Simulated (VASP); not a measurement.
A convergence study with VASP on K₂O (antifluorite): a few settings are varied, all else stays as given below, so the limit is that of these other settings.

```
K2O
1.0
    0.00000     3.22000     3.22000
    3.22000     0.00000     3.22000
    3.22000     3.22000     0.00000
K O
2 1
Direct
  0.25000   0.25000   0.25000
  0.75000   0.75000   0.75000
  0.00000   0.00000   0.00000
```

Calculation: PBE GGA, VASP's PBE PAW potentials (set 64) (plane waves; VASP). The last row used: 700 eV cut-off, 13×13×13 Γ-centred mesh, second-order Methfessel-Paxton smearing of 0.40 eV, potentials K_sv O.

Gaps are read on the run's mesh, which can miss a band edge.

```json
[
 {"setting": "ISMEAR = -1, SIGMA = 0.01, 3×3×3 mesh", "E (eV/atom)": "-3.3736", "pressure (GPa)": "0.59", "gap on the mesh (eV)": "1.873", "irreducible k-points": "4"},
 {"setting": "ISMEAR = -1, SIGMA = 0.2, 3×3×3 mesh", "E (eV/atom)": "-3.3725", "pressure (GPa)": "0.63", "gap on the mesh (eV)": "1.875", "irreducible k-points": "4"},
 {"setting": "ISMEAR = 0, SIGMA = 0.01, 3×3×3 mesh", "E (eV/atom)": "-3.3736", "pressure (GPa)": "0.59", "gap on the mesh (eV)": "1.873", "irreducible k-points": "4"},
 {"setting": "ISMEAR = 0, SIGMA = 0.2, 3×3×3 mesh", "E (eV/atom)": "-3.3736", "pressure (GPa)": "0.59", "gap on the mesh (eV)": "1.873", "irreducible k-points": "4"},
 {"setting": "ISMEAR = 1, SIGMA = 0.01, 3×3×3 mesh", "E (eV/atom)": "-3.3736", "pressure (GPa)": "0.59", "gap on the mesh (eV)": "1.873", "irreducible k-points": "4"},
 {"setting": "ISMEAR = 1, SIGMA = 0.2, 3×3×3 mesh", "E (eV/atom)": "___", "pressure (GPa)": "___", "gap on the mesh (eV)": "___", "irreducible k-points": "4"},
 {"setting": "ISMEAR = 2, SIGMA = 0.01, 3×3×3 mesh", "E (eV/atom)": "-3.3736", "pressure (GPa)": "0.59", "gap on the mesh (eV)": "1.873", "irreducible k-points": "4"},
 {"setting": "ISMEAR = 2, SIGMA = 0.2, 3×3×3 mesh", "E (eV/atom)": "___", "pressure (GPa)": "0.59", "gap on the mesh (eV)": "___", "irreducible k-points": "4"},
 {"setting": "ISMEAR = -1, SIGMA = 0.05, 7×7×7 mesh", "E (eV/atom)": "-3.3751", "pressure (GPa)": "0.60", "gap on the mesh (eV)": "1.796", "irreducible k-points": "20"},
 {"setting": "ISMEAR = -1, SIGMA = 0.2, 7×7×7 mesh", "E (eV/atom)": "-3.3746", "pressure (GPa)": "0.61", "gap on the mesh (eV)": "1.797", "irreducible k-points": "20"},
 {"setting": "ISMEAR = 0, SIGMA = 0.05, 7×7×7 mesh", "E (eV/atom)": "-3.3751", "pressure (GPa)": "0.60", "gap on the mesh (eV)": "1.796", "irreducible k-points": "20"},
 {"setting": "ISMEAR = 0, SIGMA = 0.2, 7×7×7 mesh", "E (eV/atom)": "-3.3751", "pressure (GPa)": "0.60", "gap on the mesh (eV)": "1.796", "irreducible k-points": "20"},
 {"setting": "ISMEAR = 1, SIGMA = 0.05, 7×7×7 mesh", "E (eV/atom)": "-3.3750", "pressure (GPa)": "0.59", "gap on the mesh (eV)": "1.796", "irreducible k-points": "20"},
 {"setting": "ISMEAR = 1, SIGMA = 0.2, 7×7×7 mesh", "E (eV/atom)": "-3.3740", "pressure (GPa)": "0.53", "gap on the mesh (eV)": "1.801", "irreducible k-points": "20"},
 {"setting": "ISMEAR = 2, SIGMA = 0.05, 7×7×7 mesh", "E (eV/atom)": "-3.3750", "pressure (GPa)": "0.60", "gap on the mesh (eV)": "1.796", "irreducible k-points": "20"},
 {"setting": "ISMEAR = 2, SIGMA = 0.2, 7×7×7 mesh", "E (eV/atom)": "-3.3746", "pressure (GPa)": "0.53", "gap on the mesh (eV)": "1.800", "irreducible k-points": "20"},
 {"setting": "ISMEAR = -1, SIGMA = 0.05, 13×13×13 mesh", "E (eV/atom)": "-3.3752", "pressure (GPa)": "0.60", "gap on the mesh (eV)": "1.783", "irreducible k-points": "84"},
 {"setting": "ISMEAR = -1, SIGMA = 0.4, 13×13×13 mesh", "E (eV/atom)": "-3.3590", "pressure (GPa)": "0.92", "gap on the mesh (eV)": "1.801", "irreducible k-points": "84"},
 {"setting": "ISMEAR = 0, SIGMA = 0.05, 13×13×13 mesh", "E (eV/atom)": "-3.3752", "pressure (GPa)": "0.60", "gap on the mesh (eV)": "1.783", "irreducible k-points": "84"},
 {"setting": "ISMEAR = 0, SIGMA = 0.4, 13×13×13 mesh", "E (eV/atom)": "-3.3751", "pressure (GPa)": "0.60", "gap on the mesh (eV)": "1.783", "irreducible k-points": "84"},
 {"setting": "ISMEAR = 1, SIGMA = 0.05, 13×13×13 mesh", "E (eV/atom)": "-3.3751", "pressure (GPa)": "0.59", "gap on the mesh (eV)": "1.783", "irreducible k-points": "84"},
 {"setting": "ISMEAR = 1, SIGMA = 0.4, 13×13×13 mesh", "E (eV/atom)": "-3.3688", "pressure (GPa)": "0.51", "gap on the mesh (eV)": "1.794", "irreducible k-points": "84"},
 {"setting": "ISMEAR = 2, SIGMA = 0.05, 13×13×13 mesh", "E (eV/atom)": "-3.3751", "pressure (GPa)": "0.60", "gap on the mesh (eV)": "1.784", "irreducible k-points": "84"},
 {"setting": "ISMEAR = 2, SIGMA = 0.4, 13×13×13 mesh", "E (eV/atom)": "-3.3700", "pressure (GPa)": "0.48", "gap on the mesh (eV)": "1.794", "irreducible k-points": "84"}
]
```

### Question
Some entries are withheld; supply them.

### Answer

- ISMEAR = 2, SIGMA = 0.2, 3×3×3 mesh, E (eV/atom): -3.3718
- ISMEAR = 2, SIGMA = 0.2, 3×3×3 mesh, gap on the mesh (eV): 1.876
- ISMEAR = 1, SIGMA = 0.2, 3×3×3 mesh, E (eV/atom): -3.3715
- ISMEAR = 1, SIGMA = 0.2, 3×3×3 mesh, pressure (GPa): 0.57
- ISMEAR = 1, SIGMA = 0.2, 3×3×3 mesh, gap on the mesh (eV): 1.877

Left out are rungs that failed or repeat a setting and relaxations that didn't move; long series are thinned to 24 rows.

The compound is K2O in the antifluorite structure. The cell was not relaxed at this level.
